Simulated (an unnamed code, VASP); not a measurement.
# Cross-check of SnH2 between VASP and the unnamed code, part 2 of 2

One calculation is typed for both programs; each brings its own data sets. How far apart do they land? The cell is generated by rule, not measured, and may not be a known phase. The cell is taken from a series of runs on this material, whose earlier steps may have relaxed, scaled, displaced or heated it; both programs get it as it stands.

VASP 6.6.1 and the unnamed code.

So far. Step 2 (VASP: single point, PBEsol, pair 1): The run ends at a pressure of 1.02 GPa, with forces up to 0.063 eV/Å. Step 3 (unnamed code: single point, PBEsol, pair 1): The run ends at a pressure of 1.15 GPa, with forces up to 0.065 eV/Å.

The structure was built from a prototype and need not be the compound's stable phase.

**5. The unnamed code: single point, PBEsol, pair 2**

Level of this step: the unnamed code beside VASP: Kohn-Sham DFT, plane waves, PBEsol (unnamed code).

With cell and atoms fixed, the geometry can't cause a difference; cores, projectors, grids and the points listed under the comparison can.

The cell is taken from a series of runs on this material, whose earlier steps may have relaxed, scaled, displaced or heated it; both programs get it as it stands.

input.yaml reads:

```yaml
crystal:
  lattice:
    - [0.0, 0.0, 3.1406510309]
    - [5.3948338414, 3.1147087706, 0.0]
    - [0.0, 6.2294175411, 0.0]
  atoms:
    - { symbol: Sn, position: [0.0002449066, 0.3333333178, 0.3333333488] }
    - { symbol: Sn, position: [-0.0002438557, 0.6666666821, 0.6666666512] }
    - { symbol: Sn, position: [-1.0509e-06, 1.0e-10, 0.9999999999] }
    - { symbol: H, position: [0.2190140698, 0.0834119869, 0.2918996759] }
    - { symbol: H, position: [0.2190136787, 0.2918960852, 0.6246913589] }
    - { symbol: H, position: [0.2190132825, 0.6246949342, 1.0834120105] }
    - { symbol: H, position: [0.7809867158, 0.3747715393, 0.9165879935] }
    - { symbol: H, position: [0.7809863247, 0.7086419745, 0.3747705814] }
    - { symbol: H, position: [0.7809859285, 0.9165879895, 0.7086383992] }
kpoints:
  mp_grid: { grid: [12, 9, 9] }
hamiltonian:
  xc: pbesol
scf:
  occupations: { method: methfessel_paxton, width: 0.2 }
output:
  forces: true
  stress: true
  eigenvalues: true
```

Started as:

```
> dft run input.yaml --threads 4 --pin off --max-ram 7168MiB --backend cpu --events-out ev --progress --plain --runs-dir out
```

Numbers of over 12 decimals in the logs are rounded to 6 here.

The log of the run:

```text
[...]
Crystal: 9 atoms, lattice volume = 105.547 Å³
Basis set: ecut = 420 eV, 2075 PW (Γ), exchange–correlation on 48×90×90 points (8 copies of the dense FFT grid, shifted against one another)
Bands: 33, of which v1, the nominal top of the filled ones, is band 24 counted from 1 (23 counted from 0)
Symmetry: 3 space group operations
[...]
k-point 0: bands = [... 20 lower, 2.4875, 2.4875, 8.6270, 11.5117, 11.5117, 12.1888, 13.7959, 13.7959, ... 5 higher]
  k-point 1: bands = [... 20 lower, 3.0066, 3.2719, 8.6163, 10.4822, 11.2510, 12.6994, 13.7923, 14.0024, ... 5 higher]
  k-point 2: bands = [... 20 lower, 3.6538, 4.3632, 8.5491, 9.1371, 10.6986, 12.6684, 13.7278, 13.9957, ... 5 higher]
  k-point 174: bands = [... 20 lower, 3.8380, 6.0880, 6.0906, 6.6122, 8.2456, 9.7276, 9.7372, 12.0827, ... 5 higher]
[key lines of the parts left out:]
SCF converged after 7 iterations
Free energy (F): -17939.397291 eV
Fermi energy:    8.536727 eV
P = ⅓ Tr σ = 5.5411 GPa (55.411 kbar)
```

The job ended after 11 s (4 threads of Arm Neoverse V2, shared host; peak memory 0.71 GiB).

The run ends at a pressure of 5.54 GPa, with forces up to 0.38 eV/Å.

**6. VASP: single point, PBEsol, pair 2**

The same cell, functional, mesh and smearing now go to VASP, with its own data sets.

INCAR reads:

```
SYSTEM = SnH2
PREC = Accurate
ENCUT = 500
EDIFF = 1E-06
NELM = 120
ISMEAR = 1
SIGMA = 0.2
LREAL = .FALSE.
ALGO = Normal
GGA = PS
NBANDS = 33
LORBIT = 11
LWAVE = .FALSE.
LCHARG = .FALSE.
ISIF = 2
LASPH = .TRUE.
GGA_COMPAT = .FALSE.
KPAR = 2
```

POSCAR reads:

```
SnH2
1.0
    0.0000000000      0.0000000000      3.1406510309
    5.3948338414      3.1147087706      0.0000000000
    0.0000000000      6.2294175411      0.0000000000
Sn H
3 6
Direct
    0.0002449066      0.3333333178      0.3333333488
    0.9997561443      0.6666666511      0.6666666821
    0.9999989491      0.9999999845      0.0000000155
    0.2190136770      0.0834121689      0.2918962876
    0.2190136770      0.2918962566      0.6246915589
    0.2190136770      0.6246915279      0.0834121999
    0.7809863230      0.3747718951      0.9165878245
    0.7809863230      0.7086402648      0.3747719261
    0.7809863230      0.9165877935      0.7086402958
```

KPOINTS reads:

```
Automatic mesh
0
Gamma
12 9 9
0 0 0
```

The projector-augmented-wave data sets are Sn_d and H (PBE family, release 64).

Started as:

```
> mpirun -np 2 vasp_std
```

The log of the run:

```text
[banner, memory and clock lines left out]
running    2 mpi-ranks, on    1 nodes
[...]
[... a notice as in an earlier step ...]

 LDA part: xc-table for (Slater+PW92), standard interpolation
 POSCAR, INCAR and KPOINTS ok, starting setup
[...]
entering main loop
       N       E                     dE             d eps       ncg     rms          rms(c)
DAV:   1     0.427877582406E+03    0.42788E+03   -0.22694E+04 12011   0.205E+03
DAV:   2     0.288105043276E+02   -0.39907E+03   -0.38543E+03 11598   0.517E+02
DAV:   3    -0.271679750276E+02   -0.55978E+02   -0.54792E+02 13728   0.171E+02
DAV:   4    -0.296712563561E+02   -0.25033E+01   -0.24894E+01 13093   0.396E+01
[...]
DAV:  11    -0.287169397724E+02   -0.10731E-04   -0.13905E-04 14693   0.965E-02    0.152E-02
DAV:  12    -0.287169394935E+02    0.27891E-06   -0.12785E-05 14239   0.275E-02    0.406E-03
DAV:  13    -0.287169394894E+02    0.40372E-08   -0.15167E-06  7052   0.149E-02
   1 F= -.28716939E+02 E0= -.28716785E+02  d E =-.462706E-03
```

From OUTCAR (step 6):

```text
  Total        4.0276412      4.0276412      2.5303715      0.0000001     -0.0000000     -0.0000000
  in kB       61.1386938     61.1386938     38.4104748      0.0000015     -0.0000000     -0.0000000
  external PRESSURE =      53.5626208 kB  Pullay stress =       0.0000000 kB

 POSITION                                       TOTAL-FORCE (eV/Angst)
 -----------------------------------------------------------------------------------
      1.79828      3.11471      0.00077        -0.000000     -0.000000     -0.368711
      3.59656      6.22942      3.13989        -0.000000     -0.000000      0.359954
      5.39483      3.11471      3.14065        -0.000000     -0.000000     -0.001236
      0.44999      2.07815      0.68785        -0.198110     -0.202566      0.114411
      1.57473      4.80064      0.68785        -0.076372      0.272851      0.114411
      3.37011      2.46534      0.68785         0.274482     -0.070285      0.114411
      2.02183      6.87711      2.45281        -0.269170      0.067388     -0.111080
      3.82300      4.54182      2.45281         0.076226     -0.266802     -0.111080
      4.94484      7.26932      2.45281         0.192944      0.199414     -0.111080
 -----------------------------------------------------------------------------------
    total drift:                                0.000141     -0.000081     -0.000000

  FREE ENERGIE OF THE ION-ELECTRON SYSTEM (eV)
  ---------------------------------------------------
  free  energy   TOTEN  =       -28.7169394894 eV

  energy  without entropy=      -28.7164767833  energy(sigma->0) =      -28.71678525

[... 2 parts as in an earlier step ...]

[... 1 further part left out ...]
[key lines of the parts left out:]
E-fermi :   6.2678
```

The run ends at a pressure of 5.36 GPa, with forces up to 0.37 eV/Å.

**7. Comparison**

Both answers:

| quantity | unnamed code | VASP | difference |
| --- | --- | --- | --- |
| pressure (GPa) | 5.54 | 5.36 | +0.18 |

Forces (eV/Å; atoms numbered as in POSCAR):

| atom | unnamed code x, y, z | VASP x, y, z |
| --- | --- | --- |
| Sn1 | 0.000, 0.000, -0.376 | 0.000, 0.000, -0.369 |
| Sn2 | 0.000, 0.000, 0.368 | 0.000, 0.000, 0.360 |
| Sn3 | 0.000, 0.000, -0.001 | 0.000, 0.000, -0.001 |
| H4 | -0.204, -0.206, 0.116 | -0.198, -0.203, 0.114 |
| H5 | -0.076, 0.279, 0.116 | -0.076, 0.273, 0.114 |
| H6 | 0.280, -0.073, 0.116 | 0.274, -0.070, 0.114 |
| H7 | -0.274, 0.070, -0.112 | -0.269, 0.067, -0.111 |
| H8 | 0.076, -0.273, -0.112 | 0.076, -0.267, -0.111 |
| H9 | 0.198, 0.202, -0.112 | 0.193, 0.199, -0.111 |

The forces differ by 3.6 meV/Å r.m.s., which is 2.1 % of the r.m.s. force of 0.174 eV/Å (both taken over all components).

**8. VASP: single point, PBEsol, pair 3**

With cell and atoms fixed, the geometry can't cause a difference; cores, projectors, grids and the points listed under the comparison can.

INCAR is that of step 6.

POSCAR reads:

```
SnH2
1.0
    0.0000000000      0.0000000000      3.1406510309
    5.3948338414      3.1147087706      0.0000000000
    0.0000000000      6.2294175411      0.0000000000
Sn H
3 6
Direct
    0.0003265421      0.3333333127      0.3333333540
    0.9996748591      0.6666666460      0.6666666873
    0.9999985988      0.9999999794      0.0000000207
    0.2190136770      0.1112162253      0.2780839391
    0.2190136770      0.2780838978      0.6106998563
    0.2190136770      0.6106998150      0.1112162666
    0.7809863230      0.3885847492      0.8887837661
    0.7809863230      0.7226314642      0.3885847905
    0.7809863230      0.8887837248      0.7226315055
```

KPOINTS is that of step 6.

Started as:

```
> mpirun -np 2 vasp_std
```

The log of the run:

```text
[... set-up lines as in an earlier step ...]
 entering main loop
       N       E                     dE             d eps       ncg     rms          rms(c)
DAV:   1     0.431783769429E+03    0.43178E+03   -0.22728E+04 11986   0.205E+03
DAV:   2     0.297718658319E+02   -0.40201E+03   -0.38813E+03 11582   0.518E+02
DAV:   3    -0.268368902667E+02   -0.56609E+02   -0.55438E+02 13684   0.173E+02
DAV:   4    -0.293666360119E+02   -0.25297E+01   -0.25200E+01 13148   0.401E+01
[...]
DAV:  10    -0.283533525625E+02   -0.23200E-04   -0.75598E-04 14357   0.296E-01    0.363E-02
DAV:  11    -0.283533637797E+02   -0.11217E-04   -0.77086E-05 16633   0.993E-02    0.166E-02
DAV:  12    -0.283533645184E+02   -0.73869E-06   -0.85935E-06 14388   0.273E-02
   1 F= -.28353365E+02 E0= -.28353147E+02  d E =-.652928E-03
```

OUTCAR, selected parts (step 8):

```text
  Total        8.1514071      8.1514071      4.0675594      0.0000000     -0.0000000      0.0000000
  in kB      123.7365401    123.7365401     61.7446435      0.0000003     -0.0000000      0.0000000
  external PRESSURE =     103.0725746 kB  Pullay stress =       0.0000000 kB

 POSITION                                       TOTAL-FORCE (eV/Angst)
 -----------------------------------------------------------------------------------
      1.79828      3.11471      0.00103         0.000000      0.000000     -1.127721
      3.59656      6.22942      3.13963         0.000000      0.000000      1.101489
      5.39483      3.11471      3.14065         0.000000      0.000000     -0.002778
      0.59999      2.07871      0.68785        -0.679137     -0.673728      0.351980
      1.50022      4.67045      0.68785        -0.243897      0.925014      0.351980
      3.29462      2.59496      0.68785         0.923035     -0.251286      0.351980
      2.09635      6.74693      2.45281        -0.906280      0.242601     -0.342310
      3.89848      4.67144      2.45281         0.243041     -0.906162     -0.342310
      4.79484      7.26988      2.45281         0.663239      0.663561     -0.342310
 -----------------------------------------------------------------------------------
    total drift:                                0.000190     -0.000110     -0.000047

  FREE ENERGIE OF THE ION-ELECTRON SYSTEM (eV)
  ---------------------------------------------------
  free  energy   TOTEN  =       -28.3533645184 eV

  energy  without entropy=      -28.3527115906  energy(sigma->0) =      -28.35314688

[... 2 parts as in an earlier step ...]

[... 1 further part left out ...]
[key lines of the parts left out:]
E-fermi :   6.5309
```

The run ends at a pressure of 10.31 GPa, with forces up to 1.1 eV/Å.

**9. The unnamed code: single point, PBEsol, pair 3**

The same cell, functional, mesh and smearing now go to the unnamed code, which takes its cutoff from its data sets.

The cell is taken from a series of runs on this material, whose earlier steps may have relaxed, scaled, displaced or heated it; both programs get it as it stands.

input.yaml reads:

```yaml
crystal:
  lattice:
    - [0.0, 0.0, 3.1406510309]
    - [5.3948338414, 3.1147087706, 0.0]
    - [0.0, 6.2294175411, 0.0]
  atoms:
    - { symbol: Sn, position: [0.0003265421, 0.3333333127, 0.333333354] }
    - { symbol: Sn, position: [-0.0003251409, 0.6666666872, 0.6666666461] }
    - { symbol: Sn, position: [-1.4012e-06, 1.0e-10, 0.9999999999] }
    - { symbol: H, position: [0.2190142007, 0.1112159825, 0.2780884568] }
    - { symbol: H, position: [0.2190136793, 0.2780836692, 0.6106995896] }
    - { symbol: H, position: [0.2190131511, 0.6107043567, 1.111216014] }
    - { symbol: H, position: [0.7809868467, 0.3885842746, 0.8887839914] }
    - { symbol: H, position: [0.7809863253, 0.7226337437, 0.3885829975] }
    - { symbol: H, position: [0.7809857971, 0.888783986, 0.7226289767] }
kpoints:
  mp_grid: { grid: [12, 9, 9] }
hamiltonian:
  xc: pbesol
scf:
  occupations: { method: methfessel_paxton, width: 0.2 }
output:
  forces: true
  stress: true
  eigenvalues: true
```

Started as:

```
> dft run input.yaml --threads 4 --pin off --max-ram 7168MiB --backend cpu --events-out ev --progress --plain --runs-dir out
```

The log of the run:

```text
[...]
Crystal: 9 atoms, lattice volume = 105.547 Å³
Basis set: ecut = 420 eV, 2075 PW (Γ), exchange–correlation on 48×90×90 points (8 copies of the dense FFT grid, shifted against one another)
Bands: 33, of which v1, the nominal top of the filled ones, is band 24 counted from 1 (23 counted from 0)
Symmetry: 3 space group operations
[...]
k-point 0: bands = [... 20 lower, 2.4436, 2.4436, 9.2468, 11.2098, 11.2098, 12.3399, 13.4074, 13.4074, ... 5 higher]
  k-point 1: bands = [... 20 lower, 2.9168, 3.1638, 9.2498, 10.3907, 10.9610, 12.6010, 13.4591, 13.6295, ... 5 higher]
  k-point 2: bands = [... 20 lower, 3.5169, 4.1811, 9.0922, 9.2754, 10.4537, 12.5364, 13.6233, 13.7679, ... 5 higher]
  k-point 174: bands = [... 20 lower, 3.8905, 5.8079, 5.8113, 6.5605, 7.9464, 10.0758, 10.0871, 12.0643, ... 5 higher]
[key lines of the parts left out:]
SCF converged after 7 iterations
Free energy (F): -17939.025525 eV
Fermi energy:    8.793106 eV
P = ⅓ Tr σ = 10.5208 GPa (105.208 kbar)
```

The job ended after 11 s (4 threads of Arm Neoverse V2, shared host; peak memory 0.71 GiB).

The run ends at a pressure of 10.52 GPa, with forces up to 1.2 eV/Å.

**10. Comparison**

Compared:

| quantity | unnamed code | VASP | difference |
| --- | --- | --- | --- |
| pressure (GPa) | 10.52 | 10.31 | +0.21 |

Forces (eV/Å; atoms numbered as in POSCAR):

| atom | unnamed code x, y, z | VASP x, y, z |
| --- | --- | --- |
| Sn1 | 0.000, 0.000, -1.151 | 0.000, 0.000, -1.128 |
| Sn2 | 0.000, 0.000, 1.124 | 0.000, 0.000, 1.101 |
| Sn3 | 0.000, 0.000, -0.003 | 0.000, 0.000, -0.003 |
| H4 | -0.692, -0.685, 0.359 | -0.679, -0.674, 0.352 |
| H5 | -0.247, 0.942, 0.359 | -0.244, 0.925, 0.352 |
| H6 | 0.939, -0.257, 0.359 | 0.923, -0.251, 0.352 |
| H7 | -0.922, 0.248, -0.349 | -0.906, 0.243, -0.342 |
| H8 | 0.246, -0.923, -0.349 | 0.243, -0.906, -0.342 |
| H9 | 0.676, 0.675, -0.349 | 0.663, 0.664, -0.342 |

The forces differ by 11 meV/Å r.m.s., which is 1.9 % of the r.m.s. force of 0.564 eV/Å (both taken over all components).

**11. Summary of results**

* difference in pressure (single point, PBEsol, pair 1): 0.13 GPa
* r.m.s. force difference (single point, PBEsol, pair 2): 3.6 meV/Å
* r.m.s. force difference (single point, PBEsol, pair 3): 1.9 % of the r.m.s. force

What this shows: The r.m.s. force difference is 1.9 % of the r.m.s. force (single point, PBEsol, pair 3), within the 3 % picked in this series as the mark of a large difference. 1 further pair of this series is not shown here. Such differences can come from data sets, numerical settings and the points named under the comparisons, not from the functional's error against experiment.

[Lines on the potential files, build, host, timing and source positions are cut from VASP's logs without a mark.]

[Logs are printed without paths, hosts, clocks, repeated set-up lines and the standing remarks that a program may print on its own settings, such as how far it seeks lower states.]

[Hosts, paths, dates, database ids (printed as entryN), source tags and the programs' standing remarks are cut or masked in the printed files.]

[VASP runs that did not converge can be left out without a line of their own.]
